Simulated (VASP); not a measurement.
# TeAs (F-43m) in VASP: further runs

The runs below take TeAs through relaxation of cell and atoms, with PBE.

All numbers are computed with VASP 6.6.1; they aren't measurements. Logs are shortened: lines on timing, memory, paths and dates and some standing lists are left out, and cuts for length are marked.

**1. The cell of the first run**

Symmetry: F-43m, No. 216, cubic system. The conventional cell has a = 6.369 Å, b = 6.369 Å, c = 6.369 Å, α = 90.00°, β = 90.00°, γ = 90.00°. Within 3.6 Å of Te (site symmetry -43m) lie 4 As at 2.76 Å. As (site symmetry -43m) has 4 Te at 2.76 Å within 3.6 Å.

The cell was generated, and may not be a known phase.

**2. Relaxation of cell and atoms, PBE**

Input file INCAR:

```
SYSTEM = TeAs
PREC = Accurate
ENCUT = 500
EDIFF = 1E-7
ISMEAR = 0
SIGMA = 0.1
LREAL = .False.
LASPH = .True.
NELM = 120
ALGO = Normal
ISIF = 3
LWAVE = .False.
LCHARG = .False.
GGA = PE
IBRION = 2
NSW = 90
EDIFFG = -0.04
GGA_COMPAT = .False.
NELMIN = 4
```

Input file KPOINTS:

```
regular mesh
0
Gamma
  6 6 6
  0 0 0
```

Input file POSCAR:

```
TeAs
1.0
    0.0000000000      3.1844604400      3.1844604400
    3.1844604400      0.0000000000      3.1844604400
    3.1844604400      3.1844604400      0.0000000000
Te As
1 1
Direct
    0.7500000000      0.7500000000      0.7500000000
    0.0000000000      0.0000000000      0.0000000000
```

Potentials or basis: VASP PAW PBE potentials, release 64 (Te, As).

Launch:

```
cat potpaw_PBE.64/Te/POTCAR potpaw_PBE.64/As/POTCAR > POTCAR
mpirun -np 1 vasp_std > vasp.out
```

OUTCAR:

```text
SYSTEM = TeAs
   PREC = Accurate
   ENCUT = 500
   EDIFF = 1E-7
   ISMEAR = 0
   LREAL = .False.
   LASPH = .True.
   NELM = 120
   ISIF = 3
   GGA = PE
   IBRION = 2
   NSW = 90
   EDIFFG = -0.04
   NELMIN = 4

 ion  position               nearest neighbor table
   1  0.750  0.750  0.750-   2 2.76   2 2.76   2 2.76   2 2.76
   2  0.000  0.000  0.000-   1 2.76   1 2.76   1 2.76   1 2.76

  LATTYP: Found a face centered cubic cell.
 ALAT       =     6.3689208800

  Lattice vectors:

 A1 = (   0.0000000000,   3.1844604400,   3.1844604400)
 A2 = (   3.1844604400,   0.0000000000,   3.1844604400)
 A3 = (   3.1844604400,   3.1844604400,   0.0000000000)

Analysis of symmetry for initial positions (statically):
=====================================================================
 Subroutine PRICEL returns:
 Original cell was already a primitive cell.

 Routine SETGRP: Setting up the symmetry group for a
 face centered cubic supercell.

 Subroutine GETGRP returns: Found 24 space group operations
 (whereof 24 operations were pure point group operations)
 out of a pool of 48 trial point group operations.

The static configuration has the point symmetry T_d .

Analysis of symmetry for dynamics (positions and initial velocities):
=====================================================================
 Subroutine PRICEL returns:
 Original cell was already a primitive cell.

 Routine SETGRP: Setting up the symmetry group for a
 face centered cubic supercell.

 Subroutine GETGRP returns: Found 24 space group operations
 (whereof 24 operations were pure point group operations)
 out of a pool of 48 trial point group operations.

The dynamic configuration has the point symmetry T_d .

 Subroutine INISYM returns: Found 24 space group operations
 (whereof 24 operations are pure point group operations),
 and found     1 'primitive' translations

----------------------------------------------------------------------------------------

                                     Primitive cell

  volume of cell :      64.5859

  direct lattice vectors                    reciprocal lattice vectors
     0.000000000  3.184460440  3.184460440    -0.157012470  0.157012470  0.157012470
     3.184460440  0.000000000  3.184460440     0.157012470 -0.157012470  0.157012470
     3.184460440  3.184460440  0.000000000     0.157012470  0.157012470 -0.157012470

  length of vectors
     4.503507143  4.503507143  4.503507143     0.271953576  0.271953576  0.271953576

  position of ions in fractional coordinates (direct lattice)
     0.750000000  0.750000000  0.750000000
     0.000000000  0.000000000  0.000000000

  ion indices of the primitive-cell ions
   primitive index   ion index
                 1           1
                 2           2

----------------------------------------------------------------------------------------

 KPOINTS: regular mesh

Automatic generation of k-mesh.
 Grid dimensions read from file:
 generate k-points for:    6    6    6

 Generating k-lattice:

  Cartesian coordinates                     Fractional coordinates (reciprocal lattice)
    -0.026168745  0.026168745  0.026168745     0.166666667  0.000000000  0.000000000
     0.026168745 -0.026168745  0.026168745     0.000000000  0.166666667  0.000000000
     0.026168745  0.026168745 -0.026168745     0.000000000  0.000000000  0.166666667

  Length of vectors
     0.045325596  0.045325596  0.045325596

  Shift w.r.t. Gamma in fractional coordinates (k-lattice)
     0.000000000  0.000000000  0.000000000

 Subroutine IBZKPT returns following result:
 ===========================================

 Found     16 irreducible k-points:

 Following reciprocal coordinates:
            Coordinates               Weight
  0.000000  0.000000  0.000000      1.000000
  0.166667  0.000000  0.000000      8.000000
  0.333333  0.000000  0.000000      8.000000
  0.500000  0.000000  0.000000      4.000000
  0.166667  0.166667  0.000000      6.000000
  0.333333  0.166667  0.000000     24.000000
[... 8 lines left out ...]
 -0.333333  0.333333  0.166667     24.000000
 -0.333333  0.500000  0.166667     12.000000
   k-points           NKPTS =     16   k-points in BZ     NKDIM =     16   number of bands    NBANDS=      9
   number of dos      NEDOS =    301   number of ions     NIONS =      2
   total plane-waves  NPLWV =  46656
   dimension x,y,z NGX =    36 NGY =   36 NGZ =   36
   dimension x,y,z NGXF=    72 NGYF=   72 NGZF=   72
   ions per type =               1   1
   NGX,Y,Z   is equivalent  to a cutoff of  13.29, 13.29, 13.29 a.u.
   NGXF,Y,Z  is equivalent  to a cutoff of  26.58, 26.58, 26.58 a.u.
 SYSTEM =  TeAs
   PREC   = accura    normal or accurate (medium, high low for compatibility)
   ISTART =      0    job   : 0-new  1-cont  2-samecut
   ICHARG =      2    charge: 1-file 2-atom 10-const
   ISPIN  =      1    spin polarized calculation?
   LNONCOLLINEAR =      F non collinear calculations
   LSORBIT =      F    spin-orbit coupling
   LASPH  =      T    aspherical Exc in radial PAW
   ENCUT  =  500.0 eV  36.75 Ry    6.06 a.u.   8.21  8.21  8.21*2*pi/ulx,y,z
   NELM   =    120;   NELMIN=  4; NELMDL= -5     # of ELM steps
   EDIFF  = 0.1E-06   stopping-criterion for ELM
   LREAL  =      F    real-space projection
   EDIFFG = -.4E-01   stopping-criterion for IOM
   NSW    =     90    number of steps for IOM
   IBRION =      2    ionic relax: 0-MD 1-quasi-New 2-CG
   NFREE  =      1    steps in history (QN), initial steepest desc. (CG)
   ISIF   =      3    stress and relaxation
   ISYM   =      2    0-nonsym 1-usesym 2-fastsym
   POTIM  = 0.5000    time-step for ionic-motion
   TEBEG  =    0.0;   TEEND  =   0.0 temperature during run
   PSTRESS=    0.0 pullay stress
   NELECT =      11.0000    total number of electrons
   NUPDOWN=      -1.0000    fix difference up-down
   EMIN   =  10.00;   EMAX   =-10.00  energy-range for DOS
   EFERMI =   0.00;   METHOD = LEGACY
   ISMEAR =     0;   SIGMA  =   0.10  broadening in eV -4-tet -1-fermi 0-gaus
   EFERMI_NEDOS =   21; number of points for ismear=-14 and -15
   IALGO  =     38    algorithm
   IMIX   =      4    mixing-type and parameters
     AMIX     =   0.40;   BMIX     =  1.00
     AMIX_MAG =   1.60;   BMIX_MAG =  1.00
  volume/ion in A,a.u.               =      32.29       217.92
  Fermi-wavevector in a.u.,A,eV,Ry     =   0.907458  1.714847 11.204126  0.823480
  Thomas-Fermi vector in A             =   2.031268
   LORBIT       =      0    0 simple, 1 ext, 2 COOP (PROOUT), +10 PAW based schemes
   GGA     = PE    functional components
   LHFCALC =     F    Hartree Fock is set to
   AEXX    =    0.0000 exact exchange contribution
   IVDW    =     0    specifies the selected vdW correction
   LEPSILON=     F    determine dielectric tensor
   LRPA    =     F    only Hartree local field effects (RPA)
 conjugate gradient relaxation of ions
 non-spin polarized calculation
 Gauss-broadening in eV      SIGMA  =   0.10
  energy-cutoff  :      500.00
  volume of cell :       64.59
 maximum number of plane-waves:      1676
 NGX is ok and might be reduce to    36
   NGX = 17   NGY = 17   NGZ = 17

--------------------------------------- Ionic step        1  -------------------------------------------

 number of electron      11.0000000 magnetization

 Free energy of the ion-electron system (eV)
  ---------------------------------------------------
  ext. energy  EPLUGINS =         0.00000000
  ---------------------------------------------------
  free energy    TOTEN  =        -6.89450076 eV

  energy without entropy =       -6.89044704  energy(sigma->0) =       -6.89247390

------------------------ aborting loop because EDIFF is reached ----------------------------------------

  FORCE on cell =-STRESS in cart. coord.  units (eV):
  Direction    XX          YY          ZZ          XY          YZ          ZX
  --------------------------------------------------------------------------------------
  -------------------------------------------------------------------------------------
  Total        2.4156022      2.4156022      2.4156022      0.0000000      0.0000000      0.0000000
  in kB       59.9236737     59.9236737     59.9236737      0.0000000      0.0000000      0.0000000
  external PRESSURE =      59.9236737 kB  Pullay stress =       0.0000000 kB

 VOLUME and BASIS-vectors are now :
 -----------------------------------------------------------------------------
  energy-cutoff  :      500.00
  volume of cell :       64.59
      direct lattice vectors                 reciprocal lattice vectors
     0.000000000  3.184460440  3.184460440    -0.157012470  0.157012470  0.157012470
     3.184460440  0.000000000  3.184460440     0.157012470 -0.157012470  0.157012470
     3.184460440  3.184460440  0.000000000     0.157012470  0.157012470 -0.157012470
[... 37 lines left out ...]
 POSITION                                       TOTAL-FORCE (eV/Angst)
 -----------------------------------------------------------------------------------
      5.05502      5.05502      5.05502        -0.000000     -0.000000     -0.000000
      3.37001     -0.00000      3.37001         0.000000      0.000000      0.000000
 -----------------------------------------------------------------------------------
    total drift:                               -0.000000     -0.000000     -0.000000

  FREE ENERGIE OF THE ION-ELECTRON SYSTEM (eV)
  ---------------------------------------------------
  free  energy   TOTEN  =        -7.0197568562 eV

  energy  without entropy=       -7.0151732087  energy(sigma->0) =       -7.01746503

--------------------------------------- Ionic step        3  -------------------------------------------

 number of electron      11.0000000 magnetization

 Free energy of the ion-electron system (eV)
  ---------------------------------------------------
  ext. energy  EPLUGINS =         0.00000000
  ---------------------------------------------------
  free energy    TOTEN  =        -7.03731194 eV

  energy without entropy =       -7.03298614  energy(sigma->0) =       -7.03514904

 E-fermi :   3.6021     XC(G=0):  -8.1069

 val. band max:        3.3582607739   @ k =   0.5000   0.3333   0.1667
 cond. band min:       3.6274451349   @ k =   0.1667   0.0000   0.0000
 fundamental gap:      0.2691843611
 Fermi energy:         3.6021087078

 k-point     1 :       0.0000    0.0000    0.0000
  band No.  band energies     occupation
      1      -9.9495      2.00000
      2      -4.1854      2.00000
      3       0.7015      2.00000
      4       0.7015      2.00000
      5       0.7015      2.00000
      6       3.2679      2.00000
      7       3.2679      2.00000
      8       3.2679      2.00000
      9       7.4320      0.00000

 k-point     2 :       0.1667    0.0000    0.0000
  band No.  band energies     occupation
      1      -9.7643      2.00000
      2      -4.7594      2.00000
      3       0.4649      2.00000
      4       0.4649      2.00000
      5       0.6196      2.00000
      6       3.6274      0.72011
      7       3.6274      0.72011
      8       3.7388      0.05323
      9       8.2555      0.00000
[... 188 lines left out ...]
 POSITION                                       TOTAL-FORCE (eV/Angst)
 -----------------------------------------------------------------------------------
      4.97672      4.97672      4.97672        -0.000000     -0.000000     -0.000000
      0.00000      0.00000      0.00000         0.000000      0.000000      0.000000
 -----------------------------------------------------------------------------------
    total drift:                               -0.000000     -0.000000     -0.000000

  FREE ENERGIE OF THE ION-ELECTRON SYSTEM (eV)
  ---------------------------------------------------
  free  energy   TOTEN  =        -7.0373119381 eV

  energy  without entropy=       -7.0329861442  energy(sigma->0) =       -7.03514904

 reached required accuracy - stopping structural energy minimisation
```

Wall time 28 s (1 thread of Intel Xeon (Emerald Rapids), shared host); peak memory 0.21 GiB.

Results:

```yaml
Free_energy: -7.0373 eV
Relaxed_volume: 36.52 Å³/atom
Relaxed_cell: a = 4.692 Å, b = 4.692 Å, c = 4.692 Å, α = 60.00°, β = 60.00°, γ = 60.00°
Space_group_after_relaxing_to_0.1_Å: F-43m (No. 216)
Energy_gained_by_relaxing: 71.4 meV/atom
Ionic_steps: 3
Pressure_after_relaxing: 0.0 GPa
Band_gap_on_the_k_mesh: zero (an odd number of electrons rules out a gap without spin polarisation)
```

The path:
| step | energy change (eV) | largest force (eV/Å) | pressure (GPa) | volume (Å³) |
| --- | --- | --- | --- | --- |
| 1 | 0.0000 | 0.0000 | 5.99 | 64.59 |
| 2 | -0.1253 | 0.0000 | -1.56 | 76.55 |
| 3 | -0.1428 | 0.0000 | 0.02 | 73.04 |

Final structure:
```
Te As
1.0
     0.00000    3.31781    3.31781
     3.31781    0.00000    3.31781
     3.31781    3.31781    0.00000
Te As
1 1
Direct
  0.75000 0.75000 0.75000
  0.00000 0.00000 0.00000
```

Caveat: spin-orbit coupling is left out, which moves the levels of the heavy elements; an odd number of electrons without spin polarisation forces a metal; a magnetic or distorted state may lie lower.

**3. Relaxation of cell and atoms, PBE**

This run uses another cell than the first one, of 36.66 Å³/atom.

Input file INCAR:

```
SYSTEM = TeAs
PREC     = Accurate       ! precision mode
ENCUT    = 500            ! plane-wave cutoff, eV
EDIFF    = 1E-7           ! SCF threshold, eV
ISMEAR   = 0              ! smearing method
SIGMA    = 0.1            ! smearing width, eV
LREAL    = .False.        ! projectors in reciprocal space
LASPH    = .True.         ! aspherical terms in the spheres
NELM     = 120            ! most SCF steps
ALGO     = Normal         ! electronic algorithm
ISIF     = 3              ! what is computed and relaxed
LWAVE    = .False.        ! write WAVECAR
LCHARG   = .False.        ! write CHGCAR
GGA      = PE             ! functional
IBRION   = 2              ! ionic algorithm
NSW      = 100            ! ionic steps
EDIFFG   = -0.01          ! ionic threshold
GGA_COMPAT= .False.      
NELMIN   = 4
```

Input file KPOINTS:

```
Automatic mesh
0
Gamma
  14 14 14
  0 0 0
```

Input file POSCAR:

```
TeAs
1.0
    0.0000000000      3.3219182338      3.3219182338
    3.3219182338      0.0000000000      3.3219182338
    3.3219182338      3.3219182338      0.0000000000
Te As
1 1
Direct
    0.2500000000      0.2500000000      0.2500000000
    0.0000000000      0.0000000000      0.0000000000
```

Potentials or basis: VASP PAW PBE potentials, release 64 (Te, As).

Launch:

```
cat potpaw_PBE.64/Te/POTCAR potpaw_PBE.64/As/POTCAR > POTCAR
mpirun -np 1 vasp_std > vasp.out
```

Run time: 86 s. Hardware: 1 thread of Intel Xeon 8481C, shared host; peak memory 0.27 GiB.

Results (log left out):

```yaml
Free_energy: -7.0200 eV
Relaxed_volume: 36.52 Å³/atom
Relaxed_cell: a = 4.692 Å, b = 4.692 Å, c = 4.692 Å, α = 60.00°, β = 60.00°, γ = 60.00°
Space_group_after_relaxing_to_0.1_Å: F-43m (No. 216)
Energy_gained_by_relaxing: 0.0 meV/atom
Ionic_steps: 2
Pressure_after_relaxing: 0.0 GPa
Band_gap_on_the_k_mesh: zero (an odd number of electrons rules out a gap without spin polarisation)
```

Final structure:
```
Te As
1.0
     0.00000    3.31775    3.31775
     3.31775    0.00000    3.31775
     3.31775    3.31775    0.00000
Te As
1 1
Cartesian
  1.6589 1.6589 1.6589
  0.0000 0.0000 0.0000
```

Levels at points of the mesh, in eV from the Fermi level:
| k point | band 4 | band 5 | band 6 | band 7 | band 8 | band 9 |
| --- | --- | --- | --- | --- | --- | --- |
| (0.00, 0.00, 0.00) | -2.89 | -2.89 | -0.33 | -0.33 | -0.33 | 3.84 |
| (0.50, 0.00, 0.00) | -3.62 | -3.45 | 0.75 | 0.75 | 2.73 | 5.74 |
| (0.50, 0.50, 0.00) | -4.43 | -1.72 | -1.10 | 3.03 | 3.03 | 5.68 |

Caveat: spin-orbit coupling is left out, which moves the levels of the heavy elements; an odd number of electrons without spin polarisation forces a metal; a magnetic or distorted state may lie lower.

The gap in the log of VASP goes by the Fermi energy; the results here count the filled bands.